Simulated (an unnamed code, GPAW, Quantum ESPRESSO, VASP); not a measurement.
# Fe3PdN (Pm-3m, 5 atoms in the cell) computed with different codes at matched settings

Self-consistent single point, at a second geometry (lattice scaled by 0.98). First geometry:

```yaml
crystal:
  lattice:
    - [3.85023, 0.00000, 0.00000]
    - [0.00000, 3.85023, 0.00000]
    - [0.00000, 0.00000, 3.85023]
  atoms:
    - { symbol: Fe, position: [0.50000, 0.00000, 0.50000] }
    - { symbol: Fe, position: [0.00000, 0.50000, 0.50000] }
    - { symbol: Fe, position: [0.50000, 0.50000, 0.00000] }
    - { symbol: Pd, position: [0.00000, 0.00000, 0.00000] }
    - { symbol: N, position: [0.50000, 0.50000, 0.50000] }
```
(The runs started spin-polarised, with starting moments not shown here, and ended ferromagnetic.)

Shared settings, as the unnamed code writes them: kpoints.mp_grid.grid = 6 6 6; scf.occupations.method = fermi_dirac; scf.occupations.width = 0.05 eV. Potentials and cutoffs stand in the table.

```csv
code,model,ΔF from the first geometry (meV/atom),size of the net moment (μB/atom),cutoff
VASP,"PBEsol, VASP's PBE PAW potentials (set 64)",–,1.56,400 eV
GPAW,"PBEsol, GPAW PAW datasets PBEsol (made by gpaw-setup)",2.5,1.56,950 eV
unnamed code,"PBEsol, default PAW files made with PBE",-12.1,1.55,420 eV
Quantum ESPRESSO,"PBEsol, PseudoDojo standard norm-conserving (PBESOL) pseudopotentials",-8.4,1.60,90 Ry
```

A dash marks a value that a program does not give, or that is left out as unsure.

On the unnamed code's run: the magnetic order is the one reached from the spin-polarised start; others were not searched systematically.

The spread over the programs that give each value: ΔF from the first geometry within 14.6 meV/atom; size of the net moment within 0.05 μB/atom.

The starting cell comes from a database of computed structures (which also holds hypothetical and non-ambient phases and stackings), without a prior relaxation at this level. For this run, on top of that: lattice scaled by 0.98.

Left out of this page: Elk and FLEUR (not drawn, or without a comparable value).

Keys are those of the unnamed code.
